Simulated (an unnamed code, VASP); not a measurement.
**Cross-check of InP between VASP and the unnamed code**

One calculation is typed for both programs; each brings its own data sets. How far apart do they land? The cell is generated by rule, not measured, and may not be a known phase. The structure shown is the end of the unnamed-code relaxation below.

Calculated with the unnamed code; plane waves, with VASP 6.6.1 beside it; LDA.

### 1. Starting point

It takes space group I-4m2 (No. 119, tetragonal). Conventional cell: a = 4.066 Å, b = 4.066 Å, c = 5.909 Å, α = 90.00°, β = 90.00°, γ = 90.00°. In has 4 P at 2.51 Å nearest. P has 4 In at 2.51 Å nearest. Farther neighbours are not listed.

### 2. The unnamed code: relaxation, LDA

The unnamed code runs on its default PAW (the set named soft_2) files.

This run makes the geometry at which the two programs are then compared.

The input, input.yaml:

```yaml
crystal:
  lattice:
    - [4.066, 0.0, 0.0]
    - [0.0, 4.066, 0.0]
    - [0.0, 0.0, 6.1068653588]
  atoms:
    - { symbol: In, position: [0.0, 0.0, 0.0] }
    - { symbol: P, position: [0.5, 0.0, 0.25] }
    - { symbol: In, position: [0.5, 0.5, 0.5] }
    - { symbol: P, position: [0.0, 0.5, 0.75] }
kpoints:
  mp_grid: { grid: [6, 6, 4] }
scf:
  occupations: { method: fixed }
  max_iter: 120
hamiltonian:
  xc: lda
output: {}
relax:
  f_tol: 0.01
  max_steps: 40
  cell: { fix: [a, b, angles] }
```

Command:

```console
$ dft run input.yaml --threads 4 --pin off --max-ram 10240MiB --backend cpu --events-out ev --progress --plain --runs-dir out
```

Numbers of over 12 decimals in the logs are rounded to 6 here.

Output:

```text
Engine: dft, aarch64-unknown-linux-gnu
Pseudopotentials: kind: paw
Pseudopotential: In, paw, valence charge 13, recommended cutoff 420 eV (normal), In.paw
Pseudopotential: P, paw, valence charge 5, recommended cutoff 420 eV (normal), P.paw
Functional definition: SPW92
  exchange = slater_x
  correlation = pw_c
Crystal: 4 atoms, lattice volume = 100.961 Å³
Basis set: ecut = 420 eV, 1973 PW (Γ)
Bands: 22, of which v1, the nominal top of the filled ones, is band 18 counted from 1 (17 counted from 0)
Symmetry: 16 space group operations
Space group: I-4m2 (ITA 119), of the structure as read, at distance tolerance 4.7e-5 Å
k-points: 30 of 144 (time reversal used)
Non-local potential: In, projectors of the file, l = 0: 2, l = 1: 2, l = 2: 2, l = 3: 2
Non-local potential: P, projectors of the file, l = 0: 2, l = 1: 2, l = 2: 2
PAW form: soft (Blöchl's): semilocal exchange-correlation on the pseudo side does not see the compensation charge
PAW frozen core: In, regenerated for the run's functional, and the local potential with it (the file was generated under x = pbe(κ = 0.804, μ = 0.219515), c = pbe(β = 0.066725))
PAW frozen core: P, regenerated for the run's functional, and the local potential with it (the file was generated under x = pbe(κ = 0.804, μ = 0.219515), c = pbe(β = 0.066725))
PAW one-centre angular grid: In, 590 points (default); XC on 64 Gauss nodes
PAW one-centre angular grid: P, 110 points (default); XC on 64 Gauss nodes
Initial density: superposition of atomic densities (neutral atoms: chi_scale 0, normalization atom), corrected by the library's trained network
Initial wavefunctions: pseudopotential atomic-orbital guess
Functional: x = slater, c = lda
SCF iter   1: F=—  HF=-12367.069722 eV  |F-HF|=—  |Δ(HF+E_count)|=         —  Δρ=8.26e-3  dr2=7.05e-2  ethr=1.77e-3  ⟨swp⟩=5.4  Hψ=2797  notcnv=0  defer=54
preconditioner: auto → Resta (q_TF=auto, 2.297 Å⁻¹)  ε∞=3.9  [insulator: Δε(μ)=0.278 eV  Ē_g=13.111 eV  n_scr=20 (ndim 8)  ℏωp=22.2 eV  f_vac=0.019  ε∞_Penn≈3.9]
SCF iter   2: F=—  HF=-12367.050207 eV  |F-HF|=—  |Δ(HF+E_count)|=   1.95e-2  Δρ=3.56e-3  dr2=1.29e-2  ethr=1.96e-4  ⟨swp⟩=2.2  Hψ=1055  notcnv=0  defer=58
SCF iter   3: F=—  HF=-12367.046471 eV  |F-HF|=—  |Δ(HF+E_count)|=   3.74e-3  Δρ=6.25e-4  dr2=4.21e-4  ethr=3.59e-5  ⟨swp⟩=3.8  Hψ=1325  notcnv=0  defer=60
SCF iter   4: F=—  HF=-12367.046450 eV  |F-HF|=—  |Δ(HF+E_count)|=   2.06e-5  Δρ=1.02e-4  dr2=1.86e-5  ethr=1.17e-6  ⟨swp⟩=2.3  Hψ=850  notcnv=0  defer=60
SCF iter   5: F=—  HF=-12367.046451 eV  |F-HF|=—  |Δ(HF+E_count)|=   1.03e-6  Δρ=5.15e-5  dr2=2.39e-6  ethr=5.16e-8  ⟨swp⟩=2.0  Hψ=1177  notcnv=0  defer=54
SCF iter   6: F=—  HF=-12367.046451 eV  |F-HF|=—  |Δ(HF+E_count)|=   2.47e-7  Δρ=9.66e-6  dr2=1.34e-7  ethr=6.63e-9  ⟨swp⟩=2.0  Hψ=1206  notcnv=0  defer=54
SCF iter   7: F=-12367.046451 eV  HF=-12367.046451 eV  |F-HF|=5.42e-10  |Δ(HF+E_count)|=   7.69e-9  Δρ=2.07e-6  dr2=5.66e-9  ethr=2.78e-10  ⟨swp⟩=5.1  Hψ=2253  notcnv=0
SCF 1 converged in 7 iterations: F = -12367.046451 eV  dr2 = 5.66e-9
  greatest PAW one-centre occupation: 0.982 electrons in one spin orbital (limit 2), on the In atom at site 2 (counted from 0), in its partial waves of l = 2
relax step   1: F+E_penalty+E_count = -12367.04645079 eV  Δ(F+E_penalty+E_count) = +0.000e0 eV  max|allowed force component| = 1.926e-16 eV/Å  Δτ_max = 0.0000 Å  P = -1.484 GPa  Ω = 100.961 Å³  fix = [a, b, alpha, beta, gamma]  reactions: a -0.443, b -0.443 GPa  (7 SCF iters, dr2 threshold 1.00e-7 eV, accepted)
[...]
relax step   2: F+E_penalty+E_count = -12367.08349324 eV  Δ(F+E_penalty+E_count) = -3.704e-2 eV  max|allowed force component| = 7.459e-17 eV/Å  Δτ_max = 0.0000 Å  P = +1.307 GPa  Ω = 97.166 Å³  energy of the carried Pulay correction = +8.744e-4 eV  fix = [a, b, alpha, beta, gamma]  reactions: a +1.672, b +1.672 GPa  (6 SCF iters, dr2 threshold 4.00e-7 eV, accepted)
[...]
relax step   3: F+E_penalty+E_count = -12367.08428485 eV  Δ(F+E_penalty+E_count) = -7.916e-4 eV  max|allowed force component| = 1.752e-16 eV/Å  Δτ_max = 0.0000 Å  P = +0.884 GPa  Ω = 97.696 Å³  energy of the carried Pulay correction = +7.504e-4 eV  fix = [a, b, alpha, beta, gamma]  reactions: a +1.338, b +1.338 GPa  (4 SCF iters, dr2 threshold 4.00e-7 eV, accepted)
[...]
relax step   4: F+E_penalty+E_count = -12367.08365181 eV  Δ(F+E_penalty+E_count) = +6.330e-4 eV  max|allowed force component| = 1.735e-16 eV/Å  Δτ_max = 0.0000 Å  P = +0.881 GPa  Ω = 97.696 Å³  fix = [a, b, alpha, beta, gamma]  reactions: a +1.338, b +1.338 GPa  stress off target by 3.27e-2 GPa on what of the cell is left free  SCF on the basis re-selected at this cell (its energy is not comparable with the rows above)  (5 SCF iters)
basis re-selected at this cell: Δ(F+E_penalty+E_count) = +6.330e-4 eV, ΔP = -0.003 GPa vs the last step (what re-selecting the basis moved, of the pressure what is left beyond the Pulay correction that the steps carried, after the strain that the cell walked since its last selection, with what the two solves' SCF thresholds leave and, on support functions, any second-order correction that the steps lacked; it is no measure of the basis error at this ecutwfc). The dense FFT grid was sized anew with the basis: this SCF ran on 30×30×40 points, the steps before it on 30×30×45, so part of this shift can come from that change (see relax.cell in the input reference). [rest of the remark cut]
SCF converged after 5 iterations
Free energy (F): -12367.083652 eV
Harris-Foulkes:  -12367.083652 eV  (|F-HF|=1.09e-11)
Internal energy: -12367.083652 eV  (E = F + TS)
E sigma→0 (E₀):  -12367.083652 eV
Fermi energy:    7.178824 eV
--- Per-component energies (eV) ---
  E_band       = -102.656759
  E_kinetic    = 630.764259
  E_local      = -2768.938138  (includes V_loc(G=0)·N_el)
  E_nonlocal   = 811.643288
  E_hartree    = 1087.131866
  E_xc         = -549.589882
  E_vxc        = -324.264185  (∫ρ·V_xc dr)
  E_paw        = -9112.796565  (= ΣΔE_a)
  E_vpaw       = -626.125771  (= ΣTr[D̂ρ^β])
  E_aug_tail   = 0.000058  (compensation charges beyond the density's cutoff)
  E_ewald      = -2466.102314
  E_core_change = 0.803776  (= ΣΔE_core)
  E_smearing   = -0.000000  (= −TS)
  E_closure    = 0.000000  (closes the sum)
  Σ components = -12367.083652   (vs F -12367.083652, Δ=0.00e0)
--- Forces (eV/Å), atoms counted from 1 ---
  atom   1  In    -0.00000000    -0.00000000     0.00000000
  atom   2  P      0.00000000     0.00000000    -0.00000000
  atom   3  In    -0.00000000    -0.00000000     0.00000000
  atom   4  P      0.00000000     0.00000000    -0.00000000
  max |Σ_I F_I| component: 2.08e-16 eV/Å
--- Stress (GPa, compression-positive) ---
        1.338124       0.000000       0.000000
        0.000000       1.338124       0.000000
        0.000000       0.000000      -0.032733
  P = ⅓ Tr σ = 0.8812 GPa (8.812 kbar)
--- Relaxed structure (3 steps of the walk, 3 accepted, 1 SCFs on fresh bases) ---
  F+E_penalty+E_count = -12367.08365181 eV   max|allowed force component| = 1.735e-16 eV/Å   (the final SCF, on the basis selected at the relaxed cell)
  cell:  # Å, volume = 97.6960 Å³
    - [4.066, 0, 0]
    - [0, 4.066, 0]
    - [0, 0, 5.909384]
  atoms:
    - { symbol: In, position: [0, 0, 0] }
    - { symbol: P, position: [0.500000, 0, 0.250000] }
    - { symbol: In, position: [0.500000, 0.500000, 0.500000] }
    - { symbol: P, position: [0, 0.500000, 0.750000] }
```

Run time: 4.5 s. Hardware: 4 threads of Arm Neoverse V2, shared host; peak memory 0.36 GiB.

In the SCF lines HF is the Harris–Foulkes energy and dr2 the Hartree energy of the density residual, in eV; the loop may stop once dr2 is under the threshold and the program's other checks hold. Hψ counts applications of the Hamiltonian.

### 3. VASP: single point, LDA

The same cell, functional (in two slightly different forms) and mesh now go to VASP, with its own data sets.

Lines of VASP's logs that name or quote its potential files are left out.

The input, INCAR:

```
SYSTEM = InP
PREC = Accurate
ENCUT = 500
EDIFF = 1E-06
NELM = 120
ISMEAR = 0
SIGMA = 0.01
LREAL = .FALSE.
ALGO = Normal
GGA = CA
NBANDS = 24
LORBIT = 11
LWAVE = .FALSE.
LCHARG = .FALSE.
ISIF = 2
LASPH = .TRUE.
GGA_COMPAT = .FALSE.
EFERMI = MIDGAP
KPAR = 2
```

The input, POSCAR:

```
InP
1.0
    4.0660000000      0.0000000000      0.0000000000
    0.0000000000      4.0660000000      0.0000000000
    0.0000000000      0.0000000000      5.9093835984
In P
2 2
Direct
    0.0000000000      0.0000000000      0.0000000000
    0.5000000000      0.5000000000      0.5000000000
    0.5000000000      0.0000000000      0.2500000000
    0.0000000000      0.5000000000      0.7500000000
```

The input, KPOINTS:

```
Automatic mesh
0
Gamma
6 6 4
0 0 0
```

PAW data sets: In_d and P (LDA family, release 64).

Command:

```console
$ mpirun -np 2 vasp_std
```

Output:

```text
[banner, memory and clock lines left out]
running    2 mpi-ranks, on    1 nodes
 distrk:  each k-point on    1 cores,    2 groups
 distr:  one band on    1 cores,    1 groups

 POSCAR found type information on POSCAR InP
 POSCAR found :  2 types and       4 ions
 LDA part: xc-table for (Slater(with rela. corr.)+CA(PZ))
 , standard interpolation
 POSCAR, INCAR and KPOINTS ok, starting setup
 FFT: planning ... GRIDC
 FFT: planning ... GRID_SOFT
 FFT: planning ... GRID
 WAVECAR not read
 entering main loop
       N       E                     dE             d eps       ncg     rms          rms(c)
DAV:   1     0.295849971144E+03    0.29585E+03   -0.16346E+04  1440   0.167E+03
DAV:   2     0.823693776581E+01   -0.28761E+03   -0.28067E+03  1512   0.401E+02
DAV:   3    -0.191445646225E+02   -0.27382E+02   -0.26885E+02  1856   0.139E+02
DAV:   4    -0.201665658652E+02   -0.10220E+01   -0.10212E+01  1720   0.289E+01
DAV:   5    -0.202318683463E+02   -0.65302E-01   -0.65299E-01  2320   0.631E+00    0.869E+00
DAV:   6    -0.194182619196E+02    0.81361E+00   -0.16200E+00  1968   0.174E+01    0.502E+00
DAV:   7    -0.193395821893E+02    0.78680E-01   -0.61406E-01  2264   0.483E+00    0.161E+00
DAV:   8    -0.193274738362E+02    0.12108E-01   -0.75943E-02  2216   0.307E+00    0.733E-01
DAV:   9    -0.193263863771E+02    0.10875E-02   -0.96621E-03  2040   0.148E+00    0.250E-01
DAV:  10    -0.193262647759E+02    0.12160E-03   -0.75886E-04  2216   0.323E-01    0.134E-01
DAV:  11    -0.193262595925E+02    0.51834E-05   -0.37195E-04  2288   0.190E-01    0.135E-01
DAV:  12    -0.193262519860E+02    0.76065E-05   -0.37991E-05  1904   0.387E-02    0.416E-02
DAV:  13    -0.193262522284E+02   -0.24243E-06   -0.16940E-06  1448   0.753E-03
   1 F= -.19326252E+02 E0= -.19326252E+02  d E =0.000000E+00
```

Hardware: 2 MPI ranks of AMD EPYC 9R45 (Zen 5), shared host.

Parts of OUTCAR (step 3):

```text
ion  position               nearest neighbor table
   1  0.000  0.000  0.000-   3 2.51   4 2.51   4 2.51   3 2.51
   2  0.500  0.500  0.500-   3 2.51   4 2.51   3 2.51   4 2.51
   3  0.500  0.000  0.250-   1 2.51   2 2.51   2 2.51   1 2.51
   4  0.000  0.500  0.750-   1 2.51   2 2.51   1 2.51   2 2.51

  LATTYP: Found a simple tetragonal cell.
 ALAT       =     4.0660000000
 C/A-ratio  =     1.4533653710

 Subroutine GETGRP returns: Found  8 space group operations
 (whereof  8 operations were pure point group operations)

The static configuration has the point symmetry D_2d.

 Found     30 irreducible k-points:

   k-points           NKPTS =     30   k-points in BZ     NKDIM =     30   number of bands    NBANDS=     24

   dimension x,y,z NGX =    30 NGY =   30 NGZ =   48
   dimension x,y,z NGXF=    60 NGYF=   60 NGZF=   96

   ENCUT  =  500.0 eV  36.75 Ry    6.06 a.u.   7.41  7.41 10.77*2*pi/ulx,y,z

   NELECT =      36.0000    total number of electrons

 k-points in reciprocal lattice and weights: Automatic mesh
   0.00000000  0.00000000  0.00000000       0.007
   0.16666667  0.00000000  0.00000000       0.028
   0.33333333  0.00000000  0.00000000       0.028
   0.50000000  0.00000000  0.00000000       0.014
   0.16666667  0.16666667  0.00000000       0.028
   0.33333333  0.16666667  0.00000000       0.056
   0.50000000  0.16666667  0.00000000       0.028
   0.33333333  0.33333333  0.00000000       0.028
   0.50000000  0.33333333  0.00000000       0.028
[...]
0.50000000  0.33333333  0.50000000       0.028
   0.50000000  0.50000000  0.50000000       0.007

 average (electrostatic) potential at core
       1 -94.9399       2 -94.9399       3 -83.6979       4 -83.6979

 E-fermi :   5.7050

 k-point     1 :       0.0000    0.0000    0.0000
  band No.  band energies     occupation
    ...
     14       2.9939      2.00000
     15       2.9939      2.00000
     16       5.2529      2.00000
     17       5.3943      2.00000
     18       5.3943      2.00000
     19       6.0158      0.00000
     20       6.9997      0.00000
     21       7.6358      0.00000
     22       9.2975      0.00000
     23       9.2975      0.00000
    ...

 k-point     2 :       0.1667    0.0000    0.0000
  band No.  band energies     occupation
    ...
     14       2.2362      2.00000
     15       3.1784      2.00000
     16       3.6944      2.00000
     17       4.6992      2.00000
     18       5.2992      2.00000
     19       7.1909      0.00000
     20       7.4346      0.00000
     21       8.7618      0.00000
     22       9.1780      0.00000
     23       9.5040      0.00000
    ...

 k-point     3 :       0.3333    0.0000    0.0000
  band No.  band energies     occupation
    ...
     14       1.6933      2.00000
     15       1.8198      2.00000
     16       3.4426      2.00000
     17       3.6831      2.00000
     18       4.9580      2.00000
     19       7.9603      0.00000
     20       8.0409      0.00000
     21       9.5791      0.00000
     22      10.0774      0.00000
     23      10.4730      0.00000
    ...

  Total        0.8276115      0.8276115     -0.0048968      0.0000000      0.0000000      0.0000000
  in kB       13.5725092     13.5725092     -0.0803059      0.0000000      0.0000000      0.0000000
  external PRESSURE =       9.0215708 kB  Pullay stress =       0.0000000 kB

  energy-cutoff  :      500.00
  volume of cell :       97.70
      direct lattice vectors                 reciprocal lattice vectors
     4.066000000  0.000000000  0.000000000     0.245941958  0.000000000  0.000000000
     0.000000000  4.066000000  0.000000000     0.000000000  0.245941958  0.000000000
     0.000000000  0.000000000  5.909383598     0.000000000  0.000000000  0.169222387

 POSITION                                       TOTAL-FORCE (eV/Angst)
 -----------------------------------------------------------------------------------
      0.00000      0.00000      0.00000        -0.000000     -0.000000      0.000000
      2.03300      2.03300      2.95469         0.000000      0.000000     -0.000000
      2.03300      0.00000      1.47735        -0.000000     -0.000000      0.000000
      0.00000      2.03300      4.43204        -0.000000     -0.000000      0.000000
 -----------------------------------------------------------------------------------
    total drift:                                0.000000      0.000000      0.000000

  FREE ENERGIE OF THE ION-ELECTRON SYSTEM (eV)
  ---------------------------------------------------
  free  energy   TOTEN  =       -19.3262522284 eV

  energy  without entropy=      -19.3262522284  energy(sigma->0) =      -19.32625223

 total charge
# of ion       s       p       d       tot
------------------------------------------
    1        0.846   0.816   9.901  11.563
    2        0.846   0.816   9.901  11.563
    3        1.032   1.502   0.000   2.535
    4        1.032   1.502   0.000   2.535
--------------------------------------------------
tot          3.757   4.636  19.802  28.195

[... 3 further parts left out ...]
```

The run ends at a pressure of 0.90 GPa.

### 4. Side by side

Known differences besides the potentials themselves: the two LDA forms differ slightly; fixed occupations in the unnamed code, narrow Gaussian smearing in VASP; the cutoff is 420 eV in the unnamed code and 500 eV in VASP; VASP's log shows a relativistic correction to its local exchange, the unnamed code's none; the unnamed code's pressure holds a Pulay correction, VASP's none. Total energies have different zeros and are not compared.

Both answers:

```tsv
quantity	unnamed code	VASP	difference
pressure (GPa)	0.88	0.90	-0.02
gap on the k mesh (eV)	0.593	0.622	-0.029
```

A gap on the mesh is an upper bound, since the band edges may lie between its points.

### 5. Outcome

- difference in gap on the k mesh (single point, LDA): -0.029 eV

In words: The difference in gap on the k mesh is -0.029 eV (single point, LDA), within the 0.08 eV picked in this series as the mark of a large difference. Such differences can come from data sets, numerical settings and the points named under the comparisons, not from the functional's error against experiment.

[Lines on the potential files, build, host, timing and source positions are cut from VASP's logs without a mark.]

[Logs are printed without paths, hosts, clocks, repeated set-up lines and the standing remarks that a program may print on its own settings, such as how far it seeks lower states.]

[Hosts, paths, dates, database ids (printed as entryN), source tags and the programs' standing remarks are cut or masked in the printed files.]

[VASP runs that did not converge can be left out without a line of their own.]
